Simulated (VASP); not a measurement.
# Li2In in VASP: a series of runs

One sheet, Li2In, is run at these levels: PBE; tasks: single point.

All numbers are computed with VASP 6.6.1; they aren't measurements. Logs are shortened: lines on timing, memory, paths and dates and some standing lists are left out, and cuts for length are marked.

## Step 1: Starting point

The cell holds a sheet with vacuum, 3 atoms: a = 4.643 Å, b = 4.643 Å, c = 14.000 Å, α = 90.00°, β = 90.00°, γ = 120.00°.

The cell was built by a generator and needn't be a form met in nature.

## Step 2: Single point, PBE

Contents of INCAR:

```
ALGO = Normal
DIPOL = 0.5 0.5 0.500
EDIFF = 1E-6
ENCUT = 520
GGA = PE
IDIPOL = 3
ISIF = 2
ISMEAR = 0
LASPH = T
LCHARG = F
LDIPOL = T
LREAL = F
LWAVE = F
NBANDS = 16
NELM = 100
PREC = Accurate
SIGMA = 0.1
```

Contents of KPOINTS:

```
k-points
0
Gamma
  6 6 1
```

Contents of POSCAR:

```
Li2In
1.0
    4.6431820000      0.0000000000      0.0000000000
   -2.3215910000      4.0211130000      0.0000000000
    0.0000000000      0.0000000000     14.0000000000
Li In
2 1
Direct
    0.3333333300      0.6666666700      0.5000000000
    0.6666666700      0.3333333300      0.5000000000
    0.0000000000      0.0000000000      0.5000000000
```

Potentials or basis: VASP PAW PBE potentials, release 64 (Li_sv, In_d).

Launch:

```
cat potpaw_PBE.64/Li_sv/POTCAR potpaw_PBE.64/In_d/POTCAR > POTCAR
mpirun -np 1 vasp_std > vasp.out
```

OUTCAR:

```text
EDIFF = 1E-6
   ENCUT = 520
   GGA = PE
   ISIF = 2
   ISMEAR = 0
   LASPH = T
   LREAL = F
   NELM = 100
   PREC = Accurate

 ion  position               nearest neighbor table
   1  0.333  0.667  0.500-   3 2.68   3 2.68   3 2.68
   2  0.667  0.333  0.500-   3 2.68   3 2.68   3 2.68
   3  0.000  0.000  0.500-   1 2.68   2 2.68   2 2.68   1 2.68   2 2.68   1 2.68

  LATTYP: Found a hexagonal cell.
 ALAT       =     4.6431820000
 C/A-ratio  =     3.0151736460

  Lattice vectors:

 A1 = (   4.6431820000,   0.0000000000,   0.0000000000)
 A2 = (  -2.3215910000,   4.0211130000,   0.0000000000)
 A3 = (   0.0000000000,   0.0000000000,  14.0000000000)

Analysis of symmetry for initial positions (statically):
=====================================================================
 Subroutine PRICEL returns:
 Original cell was already a primitive cell.

 Routine SETGRP: Setting up the symmetry group for a
 hexagonal supercell.

 Subroutine GETGRP returns: Found 24 space group operations
 (whereof 24 operations were pure point group operations)
 out of a pool of 24 trial point group operations.

The static configuration has the point symmetry D_6h.

Analysis of symmetry for dynamics (positions and initial velocities):
=====================================================================
 Subroutine PRICEL returns:
 Original cell was already a primitive cell.

 Routine SETGRP: Setting up the symmetry group for a
 hexagonal supercell.

 Subroutine GETGRP returns: Found 24 space group operations
 (whereof 24 operations were pure point group operations)
 out of a pool of 24 trial point group operations.

The dynamic configuration has the point symmetry D_6h.

 Subroutine INISYM returns: Found 24 space group operations
 (whereof 24 operations are pure point group operations),
 and found     1 'primitive' translations

----------------------------------------------------------------------------------------

                                     Primitive cell

  volume of cell :     261.3906

  direct lattice vectors                    reciprocal lattice vectors
     4.643182000  0.000000000  0.000000000     0.215369546  0.124343683  0.000000000
    -2.321591000  4.021113000  0.000000000     0.000000000  0.248687366  0.000000000
     0.000000000  0.000000000 14.000000000     0.000000000  0.000000000  0.071428571

  length of vectors
[... 72 lines left out ...]
   ISIF   =      2    stress and relaxation
   ISYM   =      2    0-nonsym 1-usesym 2-fastsym
   POTIM  = 0.5000    time-step for ionic-motion
   TEBEG  =    0.0;   TEEND  =   0.0 temperature during run
   PSTRESS=    0.0 pullay stress
   NELECT =      19.0000    total number of electrons
   NUPDOWN=      -1.0000    fix difference up-down
   EMIN   =  10.00;   EMAX   =-10.00  energy-range for DOS
   EFERMI =   0.00;   METHOD = LEGACY
   ISMEAR =     0;   SIGMA  =   0.10  broadening in eV -4-tet -1-fermi 0-gaus
   EFERMI_NEDOS =   21; number of points for ismear=-14 and -15
   IALGO  =     38    algorithm
   IMIX   =      4    mixing-type and parameters
     AMIX     =   0.40;   BMIX     =  1.00
     AMIX_MAG =   1.60;   BMIX_MAG =  1.00
  volume/ion in A,a.u.               =      87.13       587.98
  Fermi-wavevector in a.u.,A,eV,Ry     =   0.683223  1.291105  6.351120  0.466794
  Thomas-Fermi vector in A             =   1.762525
   LORBIT       =      0    0 simple, 1 ext, 2 COOP (PROOUT), +10 PAW based schemes
   GGA     = PE    functional components
   LHFCALC =     F    Hartree Fock is set to
   AEXX    =    0.0000 exact exchange contribution
   IVDW    =     0    specifies the selected vdW correction
   LEPSILON=     F    determine dielectric tensor
   LRPA    =     F    only Hartree local field effects (RPA)
 non-spin polarized calculation
 Gauss-broadening in eV      SIGMA  =   0.10
  energy-cutoff  :      520.00
  volume of cell :      261.39
 maximum number of plane-waves:      7067
 NGX is ok and might be reduce to    36
   NGX = 17   NGY = 17   NGZ = 53

 number of electron      18.9999983 magnetization

 dipolmoment           0.000000      0.000000      0.000000 electrons x Angstroem

 Free energy of the ion-electron system (eV)
  ---------------------------------------------------
  ext. energy  EPLUGINS =         0.00000000
  ---------------------------------------------------
  free energy    TOTEN  =        -5.21833725 eV

  energy without entropy =       -5.20661118  energy(sigma->0) =       -5.21247422

 E-fermi :  -1.9818     XC(G=0):  -2.9381

 val. band max:       -2.0508191805   @ k =   0.5000   0.0000   0.0000
 cond. band min:      -1.9250851617   @ k =   0.1667   0.1667   0.0000
 fundamental gap:      0.1257340188
 Fermi energy:        -1.9818433818

 k-point     1 :       0.0000    0.0000    0.0000
  band No.  band energies     occupation
      1     -48.1180      2.00000
      2     -48.0783      2.00000
      3     -16.5297      2.00000
      4     -16.4676      2.00000
      5     -16.4676      2.00000
      6     -16.4358      2.00000
[... 110 lines left out ...]
      3     -16.5254      2.00000
      4     -16.4737      2.00000
      5     -16.4736      2.00000
      6     -16.4118      2.00000
[... 8 lines left out ...]
     15       3.8400      0.00000
     16       3.8400      0.00000

------------------------ aborting loop because EDIFF is reached ----------------------------------------

 vacuum level on the upper side and lower side of the slab       (xc-potential included)        -0.142        -0.142

  FORCE on cell =-STRESS in cart. coord.  units (eV):
  Direction    XX          YY          ZZ          XY          YZ          ZX
  --------------------------------------------------------------------------------------
  -------------------------------------------------------------------------------------
  Total        3.0732039      3.0732031     -0.0442242      0.0000000     -0.0000000      0.0000000
  in kB       18.8370090     18.8370036     -0.2710695      0.0000000     -0.0000000      0.0000000
  external PRESSURE =      12.4676477 kB  Pullay stress =       0.0000000 kB

 VOLUME and BASIS-vectors are now :
 -----------------------------------------------------------------------------
  energy-cutoff  :      520.00
  volume of cell :      261.39
      direct lattice vectors                 reciprocal lattice vectors
     4.643182000  0.000000000  0.000000000     0.215369546  0.124343683  0.000000000
    -2.321591000  4.021113000  0.000000000     0.000000000  0.248687366  0.000000000
     0.000000000  0.000000000 14.000000000     0.000000000  0.000000000  0.071428571

 POSITION                                       TOTAL-FORCE (eV/Angst)
 -----------------------------------------------------------------------------------
     -0.00000      2.68074      7.00000        -0.000000      0.000000     -0.000000
      2.32159      1.34037      7.00000         0.000000      0.000000      0.000000
      0.00000      0.00000      7.00000         0.000000      0.000000     -0.000000
 -----------------------------------------------------------------------------------
    total drift:                                0.000000      0.000000      0.000000

  FREE ENERGIE OF THE ION-ELECTRON SYSTEM (eV)
  ---------------------------------------------------
  free  energy   TOTEN  =        -5.2183372536 eV

  energy  without entropy=       -5.2066111770  energy(sigma->0) =       -5.21247422

 vacuum level on the upper side and lower side of the slab         1.657         1.657
```

stdout:

```text
POSCAR found type information on POSCAR LiIn
 POSCAR found :  2 types and       3 ions
 scaLAPACK will be used
 LDA part: xc-table for (Slater+PW92), standard interpolation
 POSCAR, INCAR and KPOINTS ok, starting setup
 FFT: planning ... GRIDC
 FFT: planning ... GRID_SOFT
 FFT: planning ... GRID
 WAVECAR not read
 entering main loop
```

Wall time 90 s (1 thread of Intel Xeon Platinum 8375C at 2.90GHz (Ice Lake), shared host); peak memory 0.35 GiB.

What came out:

- Free energy: -5.2183 eV
- Band gap on the k mesh: none (metal or under the smearing width)

Caveat: the cutoff is under 1.25 times the usual one of these potentials, so pressure, stress and relaxed cells hold a basis-set (Pulay) error.

(Continued in part 2 of 2.)
